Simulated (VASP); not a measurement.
# A VASP study of CO2 (r2SCAN): structure first, properties next, part 3 of 6

Wanted: the relaxed cell of CO2 and its properties. The start is a computed cell from the Materials Project.

VASP 6.6.1; r2SCAN; plane waves and PAW (C, O).

So far, gap on the k-mesh (eV): step 2 (relaxing cell and atoms (r2SCAN)) 8.44; step 3 (second relaxation) 8.44.

### 5. Band structure (r2SCAN)

The mesh alone shows little of the dispersion and can miss band extrema, so KPOINTS_OPT adds a path through the symmetry points after the self-consistent cycle.

File INCAR:

```
SYSTEM = CO2
PREC = Accurate
ENCUT = 520
EDIFF = 1E-06
NELM = 100
ISMEAR = 0
SIGMA = 0.05
LREAL = .FALSE.
ALGO = Normal
METAGGA = R2SCAN
LASPH = .TRUE.
NBANDS = 32
LORBIT = 11
LWAVE = .FALSE.
LCHARG = .FALSE.
KPAR = 4
```

File POSCAR:

```
CO2
1.0
   -1.9623648608      1.9623648608      2.9687999778
    1.9623648608     -1.9623648608      2.9687999778
    1.9623648608      1.9623648608     -2.9687999778
C O
2 4
Direct
    0.7500000000      0.2500000000      0.5000000000
    0.0000000000      0.0000000000      0.0000000000
    0.7078022144      0.1250000000      0.0828022144
    0.0421977856      0.6250000000      0.9171977856
    0.3750000000      0.2921977856      0.4171977856
    0.8750000000      0.9578022144      0.5828022144
```

File KPOINTS:

```
Automatic mesh
0
Gamma
8 8 8
0 0 0
```

File KPOINTS_OPT:

```
Line mode
16
Line-mode
Reciprocal
  0.00000000   0.00000000   0.00000000 GAMMA
  0.00000000   0.00000000   0.50000000 X

  0.00000000   0.00000000   0.50000000 X
 -0.21845785   0.21845785   0.50000000 Y

 -0.21845785   0.21845785   0.50000000 Y
 -0.35922892   0.35922892   0.35922892 S

 -0.35922892   0.35922892   0.35922892 S
  0.00000000   0.00000000   0.00000000 GAMMA

  0.00000000   0.00000000   0.00000000 GAMMA
  0.50000000   0.50000000  -0.50000000 Z

  0.50000000   0.50000000  -0.50000000 Z
  0.35922892   0.64077108  -0.35922892 S1

  0.35922892   0.64077108  -0.35922892 S1
  0.00000000   0.50000000   0.00000000 N

  0.00000000   0.50000000   0.00000000 N
  0.25000000   0.25000000   0.25000000 P

  0.25000000   0.25000000   0.25000000 P
  0.50000000   0.50000000  -0.21845785 Y1

  0.50000000   0.50000000  -0.21845785 Y1
  0.50000000   0.50000000  -0.50000000 Z

  0.00000000   0.00000000   0.50000000 X
  0.25000000   0.25000000   0.25000000 P
```

Potentials, in the order of the species: C and O (PBE family, release 64).

On the command line:

```bash
mpirun -np 4 vasp_std
```

The program printed:

```text
[... set-up lines as in an earlier step ...]
 entering main loop
       N       E                     dE             d eps       ncg     rms          rms(c)
DAV:   1     0.125047540588E+03    0.12505E+03   -0.18153E+04  3776   0.102E+03
DAV:   2    -0.572466698482E+02   -0.18229E+03   -0.17456E+03  4544   0.262E+02
DAV:   3    -0.636329455795E+02   -0.63863E+01   -0.63493E+01  4624   0.446E+01
DAV:   4    -0.636623742279E+02   -0.29429E-01   -0.29426E-01  4104   0.341E+00
DAV:   5    -0.636625340323E+02   -0.15980E-03   -0.15980E-03  4640   0.227E-01    0.121E+01
DAV:   6    -0.492105875791E+02    0.14452E+02   -0.18926E+00  4304   0.117E+01    0.551E+00
DAV:   7    -0.493258084386E+02   -0.11522E+00   -0.11282E+00  4448   0.650E+00    0.300E+00
DAV:   8    -0.493790163133E+02   -0.53208E-01   -0.51852E-02  3872   0.231E+00    0.932E-01
DAV:   9    -0.493695224296E+02    0.94939E-02   -0.28247E-02  4408   0.142E+00    0.211E-01
DAV:  10    -0.493696881316E+02   -0.16570E-03   -0.38042E-03  4080   0.366E-01    0.124E-01
DAV:  11    -0.493696544463E+02    0.33685E-04   -0.19696E-04  4304   0.116E-01    0.295E-02
DAV:  12    -0.493696530271E+02    0.14192E-05   -0.39798E-05  4200   0.432E-02    0.713E-03
DAV:  13    -0.493696535581E+02   -0.53091E-06   -0.11115E-06  3400   0.837E-03
   1 F= -.49369654E+02 E0= -.49369654E+02  d E =-.188296E-12
 Start KPOINTS_OPT (optional k-point list driver)
k-point batch [1-59\176]
       N       E                     dE             ncg
DAV:   1    -0.215363746237E+04   -0.58049E+05     3776
DAV:   2    -0.129977216694E+05   -0.10844E+05     4600
DAV:   3    -0.133801717493E+05   -0.38245E+03     4656
DAV:   4    -0.133819972623E+05   -0.18255E+01     4000
DAV:   5    -0.133820080048E+05   -0.10742E-01     4600
DAV:   6    -0.133820081050E+05   -0.10027E-03     4120
DAV:   7    -0.133820081062E+05   -0.11093E-05     3760
DAV:   8    -0.133820081063E+05   -0.11169E-06     2960
[...]
k-point batch [119-176\176]
       N       E                     dE             ncg
DAV:   1    -0.938455160424E+03   -0.69643E+05     3712
DAV:   2    -0.117155286335E+05   -0.10777E+05     4560
DAV:   3    -0.120944824479E+05   -0.37895E+03     4600
DAV:   4    -0.120962922698E+05   -0.18098E+01     3944
DAV:   5    -0.120963027570E+05   -0.10487E-01     4480
DAV:   6    -0.120963028550E+05   -0.97947E-04     4192
DAV:   7    -0.120963028560E+05   -0.10779E-05     3552
DAV:   8    -0.120963028562E+05   -0.11314E-06     2888
```

Elapsed: 3.6 min, on 4 MPI ranks of AMD EPYC 7R43, shared host; peak memory 0.85 GiB.

OUTCAR, selected parts (step 5):

```text
   k-points           NKPTS =     59   k-points in BZ     NKDIM =     59   number of bands    NBANDS=     32

   NELECT =      32.0000    total number of electrons

 E-fermi :   2.1587

 k-point     1 :       0.0000    0.0000    0.0000
  band No.  band energies     occupation
    ...
     12       0.6281      2.00000
     13       0.6281      2.00000
     14       1.0931      2.00000
     15       1.0931      2.00000
     16       1.5381      2.00000
     17      10.3721      0.00000
     18      12.0587      0.00000
     19      12.2418      0.00000
     20      12.2418      0.00000
     21      15.3114      0.00000
    ...

  Total       -0.0306375     -0.0306375      0.0527188      0.0000000      0.0000000      0.0000000
  in kB       -1.0734036     -1.0734036      1.8470357      0.0000000      0.0000000      0.0000000
  external PRESSURE =      -0.0999238 kB  Pullay stress =       0.0000000 kB

 POSITION                                       TOTAL-FORCE (eV/Angst)
 -----------------------------------------------------------------------------------
      0.00000      1.96236      1.48440        -0.000000      0.000000      0.000000
      0.00000      0.00000      0.00000        -0.000000      0.000000      0.000000
     -0.98118      1.30616      2.22660        -0.000000     -0.002803      0.000000
      2.94355      0.65621     -0.74220        -0.000000      0.002803     -0.000000
      0.65621      0.98118      0.74220         0.002803      0.000000     -0.000000
      1.30616      0.98118      3.71100        -0.002803      0.000000      0.000000
 -----------------------------------------------------------------------------------
    total drift:                                0.000003      0.000003      0.000003

  FREE ENERGIE OF THE ION-ELECTRON SYSTEM (eV)
  ---------------------------------------------------
  free  energy   TOTEN  =       -49.3696535581 eV

  energy  without entropy=      -49.3696535581  energy(sigma->0) =      -49.36965356

[... 9 parts as in an earlier step ...]

[... 7 further parts left out ...]
```

Numbers from this step:

- bands: 32
- Fermi energy: 2.159 eV
- pressure: -0.009992 GPa
- least gap on mesh and path: 8.442 eV
- least direct gap on mesh and path: 8.834 eV
- valence top at k: 0, 0.5, 0

The electronic bands at the labelled points (eV, zero at the valence-band top; v1 is the highest filled band, c1 the lowest empty one):

```
          point     v4     v3     v2     v1    c1     c2     c3     c4
              Γ  -1.30  -0.84  -0.84  -0.39  8.44  10.13  10.31  10.31
0.47 of the way  -1.21  -1.16  -0.87  -0.66  8.89  10.15  10.92  10.93
              X  -0.69  -0.69  -0.55  -0.55  9.83   9.83  10.88  10.88
0.47 of the way  -0.71  -0.71  -0.54  -0.54  9.80   9.80  10.90  10.90
              Y  -1.09  -1.09  -0.35  -0.35  9.65   9.65  11.14  11.14
0.47 of the way  -1.72  -1.17  -0.34  -0.19  9.26   9.88  11.20  11.58
              S  -2.26  -1.22  -0.37  -0.13  9.05  10.00  11.24  11.89
0.47 of the way  -1.75  -1.01  -0.71  -0.52  8.74  10.40  10.80  11.24
              Γ  -1.30  -0.84  -0.84  -0.39  8.44  10.13  10.31  10.31
0.47 of the way  -1.90  -1.57  -0.59  -0.59  9.68  10.17  10.17  11.06
              Z  -2.92  -2.92  -0.05  -0.05  9.81   9.81  11.69  11.69
0.53 of the way  -2.53  -2.05  -0.15  -0.05  9.49   9.87  11.53  11.78
             S1  -2.26  -1.22  -0.37  -0.13  9.05  10.00  11.24  11.89
0.47 of the way  -2.18  -0.88  -0.41  -0.28  9.00  10.23  10.80  11.67
              N  -1.74  -1.45  -0.44   0.00  9.18  10.45  10.59  11.30
0.47 of the way  -1.32  -1.27  -0.57  -0.21  9.40  10.11  10.41  11.11
              P  -0.84  -0.84  -0.64  -0.64  9.84   9.84  10.36  10.36
0.47 of the way  -0.93  -0.71  -0.59  -0.53  9.69   9.95  10.42  10.86
             Y1  -1.09  -1.09  -0.35  -0.35  9.65   9.65  11.14  11.14
0.47 of the way  -1.90  -1.90  -0.14  -0.14  9.62   9.62  11.54  11.54
              Z  -2.92  -2.92  -0.05  -0.05  9.81   9.81  11.69  11.69
      jump to X  -0.69  -0.69  -0.55  -0.55  9.83   9.83  10.88  10.88
0.53 of the way  -0.76  -0.76  -0.60  -0.60  9.83   9.83  10.58  10.58
              P  -0.84  -0.84  -0.64  -0.64  9.84   9.84  10.36  10.36
```

Of the projections kept (C, O), the largest for each band there; the rest of the weight can lie on other orbitals:

```
point      v4      v3      v2      v1      c1      c2      c3      c4
    Γ  O 0.92  O 0.97  O 0.97  O 0.99  C 0.65  O 0.63  C 0.70  C 0.70
    X  O 0.98  O 0.98  O 0.95  O 0.95  C 0.58  C 0.58  C 0.60  C 0.60
    Y  O 0.94  O 0.94  O 0.99  O 0.99  C 0.61  C 0.61  C 0.58  C 0.58
    S  O 0.86  O 0.95  O 1.00  O 1.00  C 0.66  C 0.55  C 0.54  C 0.56
    Γ  O 0.92  O 0.97  O 0.97  O 0.99  C 0.65  O 0.63  C 0.70  C 0.70
    Z  O 0.89  O 0.89  O 1.00  O 1.00  C 0.60  C 0.60  O 0.51  O 0.51
```

The path finds the gap of the mesh within 0.02 eV, so the mesh comes close to both band edges.

### 6. Density of states (r2SCAN)

Here the states are counted by energy and projected on the atoms. The mesh is finer than in the run before.

Changes to INCAR since step 5:

```diff
@@ -5,3 +5,3 @@
 NELM = 100
-ISMEAR = 0
+ISMEAR = -5
 SIGMA = 0.05
@@ -16 +16,2 @@
 KPAR = 4
+NEDOS = 2001
```

POSCAR is that of step 5.

File KPOINTS:

```
Automatic mesh
0
Gamma
12 12 12
0 0 0
```

On the command line:

```bash
mpirun -np 4 vasp_std
```

The program printed:

```text
[... set-up lines as in an earlier step ...]
 entering main loop
       N       E                     dE             d eps       ncg     rms          rms(c)
DAV:   1     0.124002362092E+03    0.12400E+03   -0.18085E+04 10440   0.102E+03
DAV:   2    -0.572575258216E+02   -0.18126E+03   -0.17355E+03 12800   0.262E+02
DAV:   3    -0.636332642329E+02   -0.63757E+01   -0.63392E+01 12720   0.446E+01
DAV:   4    -0.636623412324E+02   -0.29077E-01   -0.29075E-01 11352   0.339E+00
DAV:   5    -0.636625005447E+02   -0.15931E-03   -0.15931E-03 12800   0.226E-01    0.121E+01
DAV:   6    -0.492105819320E+02    0.14452E+02   -0.18910E+00 11896   0.117E+01    0.551E+00
DAV:   7    -0.493257776949E+02   -0.11520E+00   -0.11281E+00 12488   0.650E+00    0.300E+00
DAV:   8    -0.493789932005E+02   -0.53216E-01   -0.51880E-02 10616   0.231E+00    0.932E-01
DAV:   9    -0.493694883138E+02    0.95049E-02   -0.28267E-02 12248   0.142E+00    0.211E-01
DAV:  10    -0.493696534533E+02   -0.16514E-03   -0.38038E-03 11376   0.366E-01    0.124E-01
DAV:  11    -0.493696198226E+02    0.33631E-04   -0.19702E-04 11984   0.116E-01    0.295E-02
DAV:  12    -0.493696183918E+02    0.14308E-05   -0.39817E-05 11744   0.432E-02    0.713E-03
DAV:  13    -0.493696189244E+02   -0.53256E-06   -0.11041E-06  9344   0.836E-03
   1 F= -.49369619E+02 E0= -.49369619E+02  d E =0.000000E+00
```

The job ended after 3.8 min (4 MPI ranks; peak memory 0.98 GiB; 15 min of CPU time).

From OUTCAR (step 6):

```text
   k-points           NKPTS =    163   k-points in BZ     NKDIM =    163   number of bands    NBANDS=     32

   NELECT =      32.0000    total number of electrons

 E-fermi :   1.9417

 k-point     2 :       0.0833   -0.0000    0.0000
  band No.  band energies     occupation
    ...
     12       0.5754      2.00000
     13       0.6787      2.00000
     14       0.9654      2.00000
     15       1.0838      2.00000
     16       1.4696      2.00000
     17      10.4616      0.00000
     18      12.1406      0.00000
     19      12.2330      0.00000
     20      12.3142      0.00000
     21      15.1760      0.00000
    ...

  Total       -0.0304777     -0.0304777      0.0527951      0.0000000     -0.0000000      0.0000000
  in kB       -1.0678047     -1.0678047      1.8497088      0.0000000     -0.0000000      0.0000000
  external PRESSURE =      -0.0953002 kB  Pullay stress =       0.0000000 kB

 POSITION                                       TOTAL-FORCE (eV/Angst)
 -----------------------------------------------------------------------------------
      0.00000      1.96236      1.48440         0.000000     -0.000000     -0.000000
      0.00000      0.00000      0.00000         0.000000     -0.000000      0.000000
     -0.98118      1.30616      2.22660         0.000000     -0.002822      0.000000
      2.94355      0.65621     -0.74220         0.000000      0.002822     -0.000000
      0.65621      0.98118      0.74220         0.002822     -0.000000     -0.000000
      1.30616      0.98118      3.71100        -0.002822     -0.000000      0.000000
 -----------------------------------------------------------------------------------
    total drift:                                0.000003      0.000003      0.000003

  FREE ENERGIE OF THE ION-ELECTRON SYSTEM (eV)
  ---------------------------------------------------
  free  energy   TOTEN  =       -49.3696189244 eV

  energy  without entropy=      -49.3696189244  energy(sigma->0) =      -49.36961892

[... 9 parts as in an earlier step ...]

[... 7 further parts left out ...]
```

This step gave:

- irreducible k-points: 163
- Fermi energy: 1.942 eV
- pressure: -0.009530 GPa
- valence top at k: 0.5, 0, 0

The density of states has structure finer than the step of the table below, so its rows give means over 1 eV, whole bins alone (the curve runs from -11.9 to 15.2 eV). Peaks (eV: height): total -2.4: 4.93, -0.9: 6.28, -0.5: 8.24, 10.0: 5.06; O p -8.2: 2.11, -2.4: 3.09, -0.9: 4.71, -0.5: 6.31; C p -8.2: 1.17, 10.0: 1.36, 10.5: 1.19, 13.1: 1.34; O s -4.8: 0.236, -2.4: 0.269, 10.0: 0.551, 10.9: 0.352; C s -10.2: 0.131, 10.0: 0.661, 11.3: 0.460, 13.8: 0.345.

States under -11.9 eV and over 15.2 eV are left out. The density of states by energy, zero at the valence-band top; means over each step; values in states/eV/cell:

```
energy (eV)    total     O p      C p     O s      C s
        -11    0.766   0.335    0.147  0.0620   0.0920
        -10     1.38   0.638    0.326  0.0740   0.0859
         -9     1.83   0.922    0.516  0.0400   0.0219
         -8     2.01    1.03    0.565  0.0309   0.0106
         -7        0       0        0       0        0
         -6        0       0        0       0        0
         -5     1.57   0.818    0.136   0.122  0.00672
         -4     2.09    1.15    0.160   0.150   0.0299
         -3     3.03    1.84    0.177   0.168   0.0572
         -2     2.54    1.66    0.136   0.118   0.0428
         -1     4.57    3.41   0.0882  0.0538   0.0159
          0     2.19    1.70   0.0364  0.0223  0.00280
          1        0       0        0       0        0
          2        0       0        0       0        0
          3        0       0        0       0        0
          4        0       0        0       0        0
          5        0       0        0       0        0
          6        0       0        0       0        0
          7        0       0        0       0        0
          8  0.00410  5.5e-4  0.00137  1.7e-4   4.2e-6
          9     1.51   0.198    0.553   0.119   0.0645
         10     3.02   0.551    0.877   0.304    0.317
         11     3.10   0.655    0.894   0.293    0.307
         12    0.421   0.101    0.106  0.0332   0.0540
         13     2.37   0.618    0.667  0.0661    0.112
         14     1.89   0.507    0.369  0.0414    0.173
```

The gap on this mesh is 8.44 eV. In the top eV of the valence band the largest shares in the PAW spheres are O p 77 %; in the lowest eV of the conduction band, C p 37 %, O p 13 % and O s 8 %. The rest lies in smaller channels or between the spheres.

(Continued in part 4 of 6.)

[Lines on the potential files, build, host, timing and source positions are cut from VASP's logs without a mark.]

[Logs are printed without paths, hosts, clocks, repeated set-up lines and the standing remarks that a program may print on its own settings, such as how far it seeks lower states.]

[Hosts, paths, dates, database ids (printed as entryN), source tags and the programs' standing remarks are cut or masked in the printed files.]

[A measured line is paired with the nearest computed mode of its activity, which favours agreement.]

[In band tables of VASP the shares of atoms and orbitals are scaled to a sum of 1 inside the atoms' spheres.]
